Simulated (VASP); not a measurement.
Level of theory: PBE GGA, VASP's PBE PAW potentials (set 64) (plane waves; VASP).

VASP input:

**KPOINTS**
```
Automatic mesh
0
Gamma
8 8 1
0 0 0
```

INCAR:
```
ALGO = Normal
DIPOL = 0.5 0.5 0.5
EDIFF = 1E-6
ENCUT = 400
GGA = PE
IDIPOL = 3
ISMEAR = 1
ISPIN = 2
LASPH = T
LCHARG = F
LDIPOL = T
LMAXMIX = 4
LORBIT = 11
LREAL = F
LVHAR = T
LWAVE = F
MAGMOM = 9*0.5 3*0.0
NELM = 100
NELMIN = 4
PREC = Normal
SIGMA = 0.1
SYSTEM = Ni3Al(100) slab
```

File POSCAR:
```
Ni3Al(100) slab
1
    3.5669017092     0.0000000000     0.0000000000
    0.0000000000     3.5669017092     0.0000000000
    0.0000000000     0.0000000000    25.6876870989
Ni Al
9 3
Direct
  1.0000000000   0.5000000000   0.3287687971
  0.5000000000   1.0000000000   0.3287687971
  0.5000000000   0.5000000000   0.3950607232
  1.0000000000   0.5000000000   0.4649176958
  0.5000000000   1.0000000000   0.4649176958
  0.5000000000   0.5000000000   0.5346258192
  0.0000000000   0.5000000000   0.6042602407
  0.5000000000   1.0000000000   0.6042602407
  0.5000000000   0.5000000000   0.6714385734
  0.0000000000   1.0000000000   0.3958058751
  0.0000000000   1.0000000000   0.5351161083
  0.0000000000   1.0000000000   0.6720594336
```

POTCAR, in this order: Ni Al (PBE.64 set). Program: vasp_std. Read from the step before: WAVECAR.

Output

### OSZICAR
```
       N       E                     dE             d eps       ncg     rms          rms(c)
DAV:   1    -0.623439006416E+02   -0.62344E+02   -0.86371E-02  6784   0.463E+00    0.212E+00
DAV:   2    -0.707951073721E+02   -0.84512E+01   -0.25186E+01  5791   0.792E+01    0.333E+01
DAV:   3    -0.628168443967E+02    0.79783E+01   -0.19645E+01  6291   0.480E+01    0.969E+00
DAV:   4    -0.623055865776E+02    0.51126E+00   -0.16138E+00  6089   0.219E+01    0.219E+00
DAV:   5    -0.623131526837E+02   -0.75661E-02   -0.26864E-01  5288   0.734E+00    0.108E+00
DAV:   6    -0.623155921773E+02   -0.24395E-02   -0.46837E-02  3953   0.286E+00    0.943E-01
DAV:   7    -0.623153108693E+02    0.28131E-03   -0.87069E-03  4237   0.168E+00    0.726E-01
DAV:   8    -0.623146908951E+02    0.61997E-03   -0.45002E-03  4311   0.144E+00    0.618E-01
DAV:   9    -0.623142533198E+02    0.43758E-03   -0.37849E-03  6041   0.101E+00    0.213E-01
DAV:  10    -0.623142797802E+02   -0.26460E-04   -0.15930E-03  5350   0.842E-01    0.181E-01
DAV:  11    -0.623144277551E+02   -0.14797E-03   -0.12626E-03  5673   0.599E-01    0.284E-01
DAV:  12    -0.623144736390E+02   -0.45884E-04   -0.21098E-04  3812   0.136E-01    0.246E-01
DAV:  13    -0.623145736048E+02   -0.99966E-04   -0.20616E-04  5588   0.175E-01    0.148E-01
DAV:  14    -0.623148813938E+02   -0.30779E-03   -0.64747E-05  4717   0.990E-02    0.104E-01
DAV:  15    -0.623150627582E+02   -0.18136E-03   -0.38550E-05  4974   0.667E-02    0.669E-02
DAV:  16    -0.623151003474E+02   -0.37589E-04   -0.28709E-05  3973   0.415E-02    0.396E-02
DAV:  17    -0.623150228628E+02    0.77485E-04   -0.17118E-05  3583   0.294E-02    0.235E-02
DAV:  18    -0.623149752648E+02    0.47598E-04   -0.45704E-06  3357   0.175E-02    0.183E-02
DAV:  19    -0.623149387042E+02    0.36561E-04   -0.75609E-07  2451   0.137E-02    0.120E-02
DAV:  20    -0.623149559023E+02   -0.17198E-04   -0.10850E-06  2325   0.138E-02    0.485E-03
DAV:  21    -0.623150481696E+02   -0.92267E-04   -0.27316E-06  2820   0.936E-03    0.283E-03
DAV:  22    -0.623151493520E+02   -0.10118E-03   -0.41050E-06  2893   0.185E-02    0.946E-03
DAV:  23    -0.623151634029E+02   -0.14051E-04   -0.45107E-07  2537   0.868E-03    0.774E-03
DAV:  24    -0.623151850545E+02   -0.21652E-04   -0.53330E-07  2530   0.477E-03    0.528E-03
DAV:  25    -0.623152117027E+02   -0.26648E-04   -0.14357E-06  2681   0.519E-03    0.202E-03
DAV:  26    -0.623152170042E+02   -0.53015E-05   -0.37708E-07  2449   0.237E-03    0.162E-03
DAV:  27    -0.623152171060E+02   -0.10179E-06   -0.56170E-08  2313   0.304E-03
   1 F= -.62315217E+02 E0= -.62315071E+02  d E =-.437367E-03  mag=     1.9495
```

**OUTCAR**
```
------------------------ aborting loop because EDIFF is reached ----------------------------------------
  FORCE on cell =-STRESS in cart. coord.  units (eV):
  Direction    XX          YY          ZZ          XY          YZ          ZX
  --------------------------------------------------------------------------------------
  Total       -3.3578052     -3.3578052     -0.7017900      0.0000000      0.0000000      0.0000000
  in kB      -16.4610975    -16.4610975     -3.4404123      0.0000000      0.0000000      0.0000000
  external PRESSURE =     -12.1208691 kB  Pullay stress =       0.0000000 kB
  volume of cell :      326.82
      direct lattice vectors                 reciprocal lattice vectors
     3.566901709  0.000000000  0.000000000     0.280355356  0.000000000  0.000000000
     0.000000000  3.566901709  0.000000000     0.000000000  0.280355356  0.000000000
     0.000000000  0.000000000 25.687687099     0.000000000  0.000000000  0.038929157
 POSITION                                       TOTAL-FORCE (eV/Angst)
 -----------------------------------------------------------------------------------
      0.00000      1.78345      8.44531        -0.000000     -0.000000     -0.000600
      1.78345      0.00000      8.44531         0.000000     -0.000000     -0.000600
      1.78345      1.78345     10.14820         0.000000      0.000000      0.006941
      0.00000      1.78345     11.94266         0.000000     -0.000000      0.016894
      1.78345      0.00000     11.94266         0.000000     -0.000000      0.016894
      1.78345      1.78345     13.73330        -0.000000     -0.000000      0.019526
      0.00000      1.78345     15.52205         0.000000      0.000000     -0.024060
      1.78345      0.00000     15.52205         0.000000     -0.000000     -0.024060
      1.78345      1.78345     17.24770         0.000000     -0.000000      0.004488
      0.00000      0.00000     10.16734         0.000000     -0.000000      0.001806
      0.00000      0.00000     13.74590         0.000000     -0.000000      0.000157
      0.00000      0.00000     17.26365         0.000000     -0.000000     -0.017388
 -----------------------------------------------------------------------------------
    total drift:                                0.000000      0.000000      0.012094
  FREE ENERGIE OF THE ION-ELECTRON SYSTEM (eV)
  ---------------------------------------------------
  free  energy   TOTEN  =       -62.3152171060 eV

  energy  without entropy=      -62.3147797393  energy(sigma->0) =      -62.31507132

 total charge

# of ion       s       p       d       tot
------------------------------------------
    1        0.475   0.339   8.382   9.196
    2        0.475   0.339   8.382   9.196
    3        0.501   0.519   8.373   9.393
    4        0.488   0.508   8.373   9.369
    5        0.488   0.508   8.373   9.369
    6        0.487   0.511   8.375   9.373
    7        0.492   0.521   8.389   9.402
    8        0.492   0.521   8.389   9.402
    9        0.450   0.370   8.443   9.263
   10        0.403   0.400   0.000   0.803
   11        0.407   0.390   0.000   0.797
   12        0.438   0.345   0.000   0.784
--------------------------------------------------
tot          5.598   5.271  75.479  86.348

 magnetization (x)

# of ion       s       p       d       tot
------------------------------------------
    1       -0.001  -0.004   0.385   0.379
    2       -0.001  -0.004   0.385   0.379
    3       -0.003  -0.011   0.356   0.342
    4       -0.004  -0.012   0.291   0.275
    5       -0.004  -0.012   0.291   0.275
    6       -0.003  -0.010   0.223   0.210
    7       -0.002  -0.007   0.122   0.113
    8       -0.002  -0.007   0.122   0.113
    9       -0.003  -0.004   0.012   0.005
   10       -0.001  -0.010   0.000  -0.010
   11       -0.001  -0.006   0.000  -0.008
   12       -0.001  -0.004   0.000  -0.005
--------------------------------------------------
tot         -0.027  -0.092   2.187   2.067
```
(Selected blocks of OUTCAR.)

The cell is a thin slab with vacuum, built from Ni3Al (L1_2): (100) face.
